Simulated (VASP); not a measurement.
From VASP inputs to the unnamed code: TlF (strained zincblende)

INCAR

```
ENCUT = 520
LREAL = .FALSE.
EDIFF = 1E-7
LELF = .TRUE.
LCHARG = .TRUE.
LWAVE = .FALSE.
NBANDS = 17
ISMEAR = 0
IBRION = -1
ALGO = Normal
PREC = Accurate
NSW = 0
NELM = 120
METAGGA = R2SCAN
SIGMA = 0.01
LASPH = .TRUE.
ISIF = 2
```

KPOINTS

```
KPOINTS created by Atomic Simulation Environment
0
Gamma
8 8 8
0 0 0
```

KPOINTS_OPT

```
special points
8
Reciprocal
0.0000000000 0.0000000000 0.0000000000 1
-0.5000000000 -0.5000000000 0.0000000000 1
-0.3750000000 -0.3750000000 0.2500000000 1
-0.3750000000 0.0000000000 0.3750000000 1
0.0000000000 0.0000000000 0.5000000000 1
-0.5000000000 -0.2500000000 0.2500000000 1
-0.0260420000 0.4791670000 0.4947920000 1
0.0000000000 0.5000000000 0.5000000000 1
```

POSCAR

```
Tl F
 1.0000000000000000
     0.0200859548000000    3.0329791688999999    3.0329791688999999
     3.0329791688999999    0.0200859548000000    3.0329791688999999
     3.0329791688999999    3.0329791688999999    0.0200859548000000
 Tl  F
   1   1
Cartesian
  0.0024976522343162  0.0024976522343162  0.0024976522343162
  1.5190134209156840  1.5190134209156840  1.5190134209156840
```

VASP ran with the recommended PBE PAW datasets (20 valence electrons in the cell).

Task: Write an unnamed-code input for this cell and level of theory.

Result: 

```yaml
crystal:
  lattice:
    - [0.0200859548, 3.0329791689, 3.0329791689]
    - [3.0329791689, 0.0200859548, 3.0329791689]
    - [3.0329791689, 3.0329791689, 0.0200859548]
  atoms:
    - { symbol: Tl, position: [0.0004103901, 0.0004103901, 0.0004103901] }
    - { symbol: F, position: [0.2495896099, 0.2495896099, 0.2495896099] }
kpoints:
  mp_grid: { grid: [8, 8, 8] }
  band_path:
    path:
      - [0.0, 0.0, 0.0]
      - [-0.5, -0.5, 0.0]
      - [-0.375, -0.375, 0.25]
      - [-0.375, 0.0, 0.375]
      - [0.0, 0.0, 0.5]
      - [-0.5, -0.25, 0.25]
      - [-0.026042, 0.479167, 0.494792]
      - [0.0, 0.5, 0.5]
    npoints: 1
hamiltonian:
  xc: r2scan
scf:
  occupations: { method: fixed }
  n_extra_bands: 4
output:
  forces: true
  stress: true
  eigenvalues: true
```

Other inputs would serve too.

```
                               VASP   unnamed
gap between bands v and c   3.34 eV   3.34 eV
         least direct gap   3.34 eV   3.34 eV
                 pressure  -0.3 GPa  -0.3 GPa
```

The two codes use different PAW datasets and cutoffs. VASP's cell holds 20 valence electrons and the unnamed code's 20. The unnamed code's stress includes a Pulay correction; VASP's doesn't.

Run time: the r2SCAN single point behind this (2 atoms in its input) needed 1.9 min on one MPI rank of Intel Xeon Platinum 8488C. The command was `mpirun -np 1 vasp_std`. The host was shared with other jobs, which can slow a run.
